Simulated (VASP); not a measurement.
Runs of VASP 6.6.1 on Te2Pd. The cell holds a slab with vacuum, 3 atoms: a = 3.777 Å, b = 3.777 Å, c = 32.000 Å, α = 90.00°, β = 90.00°, γ = 120.00°. The cell was built by a generator and needn't be a form met in nature.

```csv
cell,k mesh,smearing,further INCAR settings,gap on the mesh (eV),largest force (eV/Å)
"P-3m1, 131.78 Å³/atom",15 × 15 × 1,gaussian 0.1 eV,ALGO = Fast; EDIFF = 1e-06; NBANDS = 18,none,(b)
"P-3m1, 145.45 Å³/atom",12 × 12 × 1,gaussian 0.01 eV,ALGO = Fast; EDIFF = 1e-07; NBANDS = 18,0.15,0.01
"P-3m1, 145.23 Å³/atom",12 × 12 × 1,gaussian 0.01 eV,ALGO = Fast; EDIFF = 1e-06; NBANDS = 18,(a),0.02
"P-3m1, 145.23 Å³/atom",15 × 15 × 1,gaussian 0.1 eV,ALGO = Fast; EDIFF = 1e-06; NBANDS = 18,0.16,0.01
```

Alike in all rows: task single point; level PBE+D3(BJ); potentials or basis VASP PAW PBE potentials, release 64 (Pd, Te); no spin polarisation; cutoff (eV) 520.

Q: Estimate the missing entries.

A: (a) 0.13; (b) 0.33.

Caveats: spin-orbit coupling is left out, which moves the levels of the heavy elements (some runs).

A k mesh can miss the band edges, and the runs leave out spin-orbit coupling on Pd, Te.

A gap of «none» marks a metal or a gap under the smearing width.

Run times: 4 timed runs behind this (PBE+D3(BJ) single point; inputs of 3 atoms) took 4.2 to 5.7 min of wall time each, on one MPI rank of Intel Xeon Platinum 8559C (Emerald Rapids). Launch command: `mpirun -np 1 vasp_std > vasp.out`. The hosts were shared, so the times are rough.
